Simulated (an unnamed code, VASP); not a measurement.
# Zr2CF2: VASP beside the unnamed code

One calculation is typed for both programs; each brings its own data sets. How far apart do they land? Of the first pair: The structure shown is the start of the unnamed-code relaxation below; VASP solves that cell, so the two are compared at the walk's first step.

Calculated with the unnamed code; plane waves, with VASP 6.6.1 beside it; PBE.

### Step 1. Starting point

The cell holds 5 atoms: 1 C, 2 Zr and 2 F. Its edges and angles: a = 3.304 Å, b = 3.304 Å, c = 33.200 Å, α = 90.0°, β = 90.0°, γ = 120.0°. Vacuum lies along c.

Structure file:

```cif
data_structure
_symmetry_space_group_name_H-M 'P 1'
_symmetry_Int_Tables_number 1
_cell_length_a 3.3045
_cell_length_b 3.3045
_cell_length_c 33.2000
_cell_angle_alpha 90.000
_cell_angle_beta 90.000
_cell_angle_gamma 120.000
_cell_volume 313.96
loop_
_atom_site_label
_atom_site_type_symbol
_atom_site_fract_x
_atom_site_fract_y
_atom_site_fract_z
_atom_site_occupancy
C1 C 0.00000 0.00000 0.30120 1
Zr2 Zr 0.33333 0.66667 0.33829 1
Zr3 Zr 0.66667 0.33333 0.26412 1
F4 F 0.66667 0.33333 0.37841 1
F5 F 0.33333 0.66667 0.22400 1
```

### Step 2. The unnamed code: relaxation, PBE

The unnamed code runs on its PAW soft_1 files.

The two programs are compared at the cell with which this relaxation starts, whose forces are those of its first step.

Contents of input.yaml:

```yaml
crystal:
  lattice:
    - [3.3044668691, 0.0, 0.0]
    - [-1.6522334345, 2.8617522546, 0.0]
    - [0.0, 0.0, 33.2]
  atoms:
    - { symbol: C, position: [0.0, 0.0, 0.3012048193] }
    - { symbol: Zr, position: [0.3333333333, 0.6666666667, 0.3382852208] }
    - { symbol: Zr, position: [0.6666666667, 0.3333333333, 0.2641244177] }
    - { symbol: F, position: [0.6666666667, 0.3333333333, 0.3784078886] }
    - { symbol: F, position: [0.3333333333, 0.6666666667, 0.22400175] }
  periodic: [true, true, false]
kpoints:
  mp_grid: { grid: [12, 12, 1] }
hamiltonian:
  xc: pbe
  pseudopotentials: { kind: paw, paw: { folder: soft_1 } }
scf:
  occupations: { method: methfessel_paxton, width: 0.2 }
output:
  forces: true
  stress: true
  eigenvalues: true
  write_density: true
  write_potential: true
  elf: true
  volumetric_format: npy
relax:
  adjacent_minimum: "off"
  f_tol: 0.001
  max_steps: 60
  cell: { stress_2d_tol: 0.002 }
```

Started as:

```bash
dft run input.yaml --threads 4 --pin off --max-ram 16384MiB --backend cpu --events-out ev --progress --plain --runs-dir out
```

Numbers of over 12 decimals in the logs are rounded to 6 here.

The program printed:

```text
Engine: dft, aarch64-unknown-linux-gnu
Pseudopotentials: kind: paw
Pseudopotential: C, paw, valence charge 4, recommended cutoff 420 eV (normal), soft_1/C.paw
Pseudopotential: Zr, paw, valence charge 12, recommended cutoff 420 eV (normal), soft_1/Zr.paw
Pseudopotential: F, paw, valence charge 7, recommended cutoff 420 eV (normal), soft_1/F.paw
Functional definition: PBE
  parameter kappa = 0.804
  parameter beta = 0.066725
  exchange = pbe_x(kappa = kappa, mu = beta*pi^2/3)
  correlation = pbe_c(beta = beta)
Crystal: 5 atoms, lattice volume = 313.958 Å³
Basis set: ecut = 420 eV, 6243 PW (Γ), exchange–correlation on 48×48×450 points (8 copies of the dense FFT grid, shifted against one another)
Bands: 26, of which v1, the nominal top of the filled ones, is band 21 counted from 1 (20 counted from 0)
Symmetry: 12 space group operations
Space group: P-3m1 (ITA 164), of the structure as read, at distance tolerance 6.8e-5 Å
k-points: 19 of 144
Non-local potential: C, projectors of the file, l = 0: 2, l = 1: 2, l = 2: 1
Non-local potential: Zr, projectors of the file, l = 0: 3, l = 1: 2, l = 2: 2, l = 3: 1
Non-local potential: F, projectors of the file, l = 0: 2, l = 1: 2, l = 2: 1
PAW form: soft (Blöchl's): semilocal exchange-correlation on the pseudo side does not see the compensation charge
PAW one-centre angular grid: C, 110 points (default); XC on 64 Gauss nodes
PAW one-centre angular grid: Zr, 590 points (default); XC on 64 Gauss nodes
PAW one-centre angular grid: F, 110 points (default); XC on 64 Gauss nodes
Initial density: superposition of atomic densities (neutral atoms: chi_scale 0, normalization atom)
Initial wavefunctions: pseudopotential atomic-orbital guess
Functional: x = pbe(κ = 0.804, μ = 0.219515), c = pbe(β = 0.066725)
SCF iter   1: F=—  HF=-10246.319755 eV  |F-HF|=—  |Δ(HF+E_count)|=         —  Δρ=5.85e-2  dr2=2.01e1  ethr=3.10e-3  ⟨swp⟩=10.0  Hψ=3548  notcnv=0
preconditioner: auto → LDOS  [metal: Δε(μ)=0.066 eV  Ē_g=9.297 eV  σ=0.200 eV  W_gap=0.27  n_scr=20 (ndim 8)  ℏωp=9.8 eV  f_vac=0.754  D(μ)=0.83/eV (n_scr^D=6)  β→1.0]
SCF iter   2: F=—  HF=-10253.218719 eV  |F-HF|=—  |Δ(HF+E_count)|=    6.90e0  S|Δr|=    0.00e0  Δρ=1.04e-1  dr2=5.11e1  ethr=3.10e-3  ⟨swp⟩=7.9  Hψ=1929  notcnv=0  defer=10  recentre
SCF iter   3: F=—  HF=-10241.251662 eV  |F-HF|=—  |Δ(HF+E_count)|=    1.20e1  S|Δr|=    0.00e0  Δρ=9.10e-3  dr2=5.20e-1  ethr=3.10e-3  ⟨swp⟩=5.7  Hψ=1852  notcnv=0  defer=9
SCF iter   4: F=—  HF=-10241.153717 eV  |F-HF|=—  |Δ(HF+E_count)|=   9.79e-2  S|Δr|=    0.00e0  Δρ=4.85e-3  dr2=7.30e-2  ethr=1.24e-3  ⟨swp⟩=3.9  Hψ=1256  notcnv=0  defer=9
SCF iter   5: F=—  HF=-10241.133523 eV  |F-HF|=—  |Δ(HF+E_count)|=   2.02e-2  S|Δr|=    0.00e0  Δρ=1.47e-3  dr2=6.60e-3  ethr=1.74e-4  ⟨swp⟩=3.1  Hψ=1144  notcnv=0  defer=9
SCF iter   6: F=—  HF=-10241.132428 eV  |F-HF|=—  |Δ(HF+E_count)|=   1.10e-3  S|Δr|=    0.00e0  Δρ=4.60e-4  dr2=3.58e-4  ethr=1.57e-5  ⟨swp⟩=3.7  Hψ=1135  notcnv=0  defer=9
SCF iter   7: F=—  HF=-10241.132669 eV  |F-HF|=—  |Δ(HF+E_count)|=   2.41e-4  S|Δr|=    0.00e0  Δρ=1.98e-4  dr2=1.25e-4  ethr=8.52e-7  ⟨swp⟩=3.7  Hψ=1233  notcnv=0  defer=9
SCF iter   8: F=—  HF=-10241.132675 eV  |F-HF|=—  |Δ(HF+E_count)|=   5.62e-6  S|Δr|=    0.00e0  Δρ=5.60e-5  dr2=1.24e-5  ethr=2.97e-7  ⟨swp⟩=2.5  Hψ=819  notcnv=0  defer=9
SCF iter   9: F=—  HF=-10241.132514 eV  |F-HF|=—  |Δ(HF+E_count)|=   1.61e-4  S|Δr|=    0.00e0  Δρ=9.54e-6  dr2=2.98e-7  ethr=2.95e-8  ⟨swp⟩=3.2  Hψ=1067  notcnv=0  defer=9
iter 10 did not close the SCF: its close was put off until two iterations running show no level that it waits for move by more than its bar (scf_convergence_deferred on its scf_iter line)
[...]
SCF iter  12: F=-10241.132514 eV  HF=-10241.132514 eV  |F-HF|=4.84e-10  |Δ(HF+E_count)|=   1.73e-8  S|Δr|=    0.00e0  Δρ=2.75e-7  dr2=2.69e-10  ethr=2.24e-12  ⟨swp⟩=10.0  Hψ=4172  notcnv=0
SCF 1 converged in 12 iterations: F = -10241.132514 eV  dr2 = 2.69e-10
  greatest PAW one-centre occupation: 0.997 electrons in one spin orbital (limit 2), on the Zr atom at site 2 (counted from 0), in its partial waves of l = 0
[...]
SCF iter   5: F=-10241.132521 eV  HF=-10241.132521 eV  |F-HF|=8.00e-11  |Δ(HF+E_count)|=  3.35e-10  S|Δr|=    0.00e0  Δρ=3.05e-8  dr2=2.48e-12  ethr=1.00e-12  ⟨swp⟩=10.0  Hψ=3434  notcnv=0
SCF 4 converged in 5 iterations: F = -10241.132521 eV  dr2 = 2.48e-12
relax step   4: F+E_penalty+E_count = -10241.13252115 eV  Δ(F+E_penalty+E_count) = -3.000e-7 eV  max|allowed force component| = 3.583e-5 eV/Å  Δτ_max = 0.0001 Å  P = -0.001 N/m  Ω = 313.964 Å³  energy of the carried Pulay correction = -1.797e-6 eV  fix = [c, alpha, beta]  reactions: c -0.000 N/m  (5 SCF iters, dr2 threshold 7.64e-12 eV, accepted)
Initial wavefunctions: pseudopotential atomic-orbital guess (no wavefunctions were taken with the density)
iter 1 solved again at ethr=2.19e-8 eV; its pass at ethr=3.10e-3 eV (dr2=9.20e-6 eV) is discarded
SCF iter   1: F=—  HF=-10241.132680 eV  |F-HF|=—  |Δ(HF+E_count)|=         —  Δρ=2.46e-7  dr2=1.06e-10  ethr=2.19e-8  ⟨swp⟩=8.5  Hψ=6405  notcnv=0
eigensolver tolerance schedule: the retry pair's looser diagonalisation over-reported the residual by 86728.09 of it (diagonalisation noise at 1.58 of the residual, at the tolerance the schedule requests for it); recorded, not acted on — ethr = c·dr2/N_el stays at c = 1.0e-1
SCF iter   2: F=—  HF=-10241.132521 eV  |F-HF|=—  |Δ(HF+E_count)|=   1.59e-4  S|Δr|=    0.00e0  Δρ=3.15e-7  dr2=2.05e-10  ethr=2.52e-13 (applied; sched 1.00e-12)  ⟨swp⟩=7.4  Hψ=2555  notcnv=0
SCF iter   3: F=—  HF=-10241.132521 eV  |F-HF|=—  |Δ(HF+E_count)|=  6.18e-11  S|Δr|=    0.00e0  Δρ=1.23e-7  dr2=2.75e-11  ethr=4.87e-13 (applied; sched 1.00e-12)  ⟨swp⟩=2.2  Hψ=728  notcnv=0
SCF iter   4: F=—  HF=-10241.132521 eV  |F-HF|=—  |Δ(HF+E_count)|=  1.46e-11  S|Δr|=    0.00e0  Δρ=9.44e-8  dr2=1.65e-11  ethr=6.55e-14 (applied; sched 1.00e-12)  ⟨swp⟩=2.2  Hψ=713  notcnv=0
SCF iter   5: F=—  HF=-10241.132521 eV  |F-HF|=—  |Δ(HF+E_count)|=  6.37e-11  S|Δr|=    0.00e0  Δρ=2.38e-8  dr2=8.55e-13  ethr=3.94e-14 (applied; sched 1.00e-12)  ⟨swp⟩=3.3  Hψ=1049  notcnv=0
SCF iter   6: F=—  HF=-10241.132521 eV  |F-HF|=—  |Δ(HF+E_count)|=  6.18e-11  S|Δr|=    0.00e0  Δρ=1.35e-8  dr2=3.23e-13  ethr=2.03e-15 (applied; sched 1.00e-12)  ⟨swp⟩=3.2  Hψ=1070  notcnv=0
SCF iter   7: F=-10241.132521 eV  HF=-10241.132521 eV  |F-HF|=3.09e-11  |Δ(HF+E_count)|=  3.09e-11  S|Δr|=    0.00e0  Δρ=6.45e-9  dr2=7.98e-14  ethr=1.00e-12  ⟨swp⟩=6.7  Hψ=2860  notcnv=0
SCF 5 converged in 7 iterations: F = -10241.132521 eV  dr2 = 7.98e-14
relax step   5: F+E_penalty+E_count = -10241.13252115 eV  Δ(F+E_penalty+E_count) = +4.547e-11 eV  max|allowed force component| = 3.623e-5 eV/Å  Δτ_max = 0.0000 Å  P = -0.001 N/m  Ω = 313.964 Å³  fix = [c, alpha, beta]  reactions: c -0.000 N/m  stress off target by 9.54e-4 N/m on what of the cell is left free  SCF on the basis re-selected at this cell (its energy is not comparable with the rows above)  (7 SCF iters)
basis re-selected at this cell: Δ(F+E_penalty+E_count) = +4.547e-11 eV, ΔP = +0.000 N/m vs the last step (what re-selecting the basis moved, of the pressure what is left beyond the Pulay correction that the steps carried, after the strain that the cell walked since its last selection, with what the two solves' SCF thresholds leave and, on support functions, any second-order correction that the steps lacked; it is no  [...]
WARN: The output density's exchange-correlation potential varies sharply where the density is thin. Do not read a vacuum level from v_tot or v_xc, or from such a field of the output density. On a cell that repeats whose density bears no net charge and no dipole along the vacuum's axis use v_es (v_loc + v_h of the components); under efield.dipole_correction with no amplitude use v_es + v_field, which holds any externa [...]
SCF converged after 7 iterations
Stability not checked: this state was not tested for a lower state beside it, because cold or Methfessel-Paxton smearing, or corrected tetrahedra, fill the levels in a way that the test cannot read (fill_not_monotonic; see scf.lower_state_search)
Free energy (F): -10241.132521 eV
Harris-Foulkes:  -10241.132521 eV  (|F-HF|=3.09e-11)
Internal energy: -10241.132490 eV  (E = F + TS)
E sigma→0 (E₀):  -10241.132513 eV
Entropy (-TS):   -0.000031 eV (-0.006 meV/atom)
Fermi energy:    -3.983666 eV
--- Per-component energies (eV) ---
  E_band       = -927.553900
  E_kinetic    = 1117.312459
  E_local      = -107331.015266  (includes V_loc(G=0)·N_el)
  E_nonlocal   = 345.576532
  E_hartree    = 52953.341003
  E_xc         = -513.468250
  E_vxc        = -625.136607  (∫ρ·V_xc dr)
  E_paw        = -6436.790126  (= ΣΔE_a)
  E_vpaw       = -340.974396  (= ΣTr[D̂ρ^β])
  E_aug_tail   = 0.001340  (compensation charges beyond the density's cutoff)
  E_ewald      = 49623.909816
  E_smearing   = -0.000031  (= −TS)
  E_closure    = 0.000000  (closes the sum)
  Σ components = -10241.132521   (vs F -10241.132521, Δ=0.00e0)
--- Forces (eV/Å), atoms counted from 1 ---
  atom   1  C      0.00000000     0.00000000     0.00000000
  atom   2  Zr     0.00000000     0.00000000    -0.00002844
  atom   3  Zr    -0.00000000    -0.00000000     0.00002844
  atom   4  F     -0.00000000    -0.00000000     0.00003623
  atom   5  F      0.00000000     0.00000000    -0.00003623
  max |Σ_I F_I| component: 1.39e-17 eV/Å
--- 2D stress c σ (N/m, compression-positive) ---
       -0.000954      -0.000000       0.000000
       -0.000000      -0.000954       0.000000
        0.000000       0.000000      -0.000000
  P = ½ c Tr σ = -0.0010 N/m
--- Band table (eV; the first three rows and the last of 19) ---
  k-point 0: bands = [... 17 lower, -8.2419, -7.0528, -7.0528, -3.8267, -3.8267, -3.5335, -2.1265, -1.7569, ... 1 higher]
  k-point 1: bands = [... 17 lower, -8.1729, -7.2395, -7.0690, -4.0714, -3.6812, -3.4746, -1.9717, -1.8478, ... 1 higher]
  k-point 2: bands = [... 17 lower, -8.0137, -7.6222, -7.0948, -4.6128, -3.2659, -3.2612, -1.9906, -1.9055, ... 1 higher]
  k-point 18: bands = [... 17 lower, -8.0642, -8.0642, -7.3423, -3.5733, -2.7957, -2.7957, -1.3745, -0.9268, ... 1 higher]
--- Relaxed structure (4 steps of the walk, 3 accepted, 1 SCFs on fresh bases) ---
  F+E_penalty+E_count = -10241.13252115 eV   max|allowed force component| = 3.623e-5 eV/Å   (the final SCF, on the basis selected at the relaxed cell)
  cell:  # Å, volume = 313.9636 Å³
    - [3.304496, -2.8867778209792836e-11, 0]
    - [-1.652248, 2.861778, 0]
    - [0, 0, 33.2]
  atoms:
    - { symbol: C, position: [0, 0, 0.30120481928] }
    - { symbol: Zr, position: [0.333333, 0.666667, 0.338267] }
    - { symbol: Zr, position: [0.666667, 0.333333, 0.264143] }
    - { symbol: F, position: [0.666667, 0.333333, 0.378397] }
    - { symbol: F, position: [0.333333, 0.666667, 0.224013] }
```

Run time: 16 s. Hardware: 4 threads of Arm Neoverse V2, shared host; peak memory 0.7 GiB.

(Continued in part 2 of 2.)

[Lines on the potential files, build, host, timing and source positions are cut from VASP's logs without a mark.]

[Logs are printed without paths, hosts, clocks, repeated set-up lines and the standing remarks that a program may print on its own settings, such as how far it seeks lower states.]

[Hosts, paths, dates, database ids (printed as entryN), source tags and the programs' standing remarks are cut or masked in the printed files.]

[VASP runs that did not converge can be left out without a line of their own.]
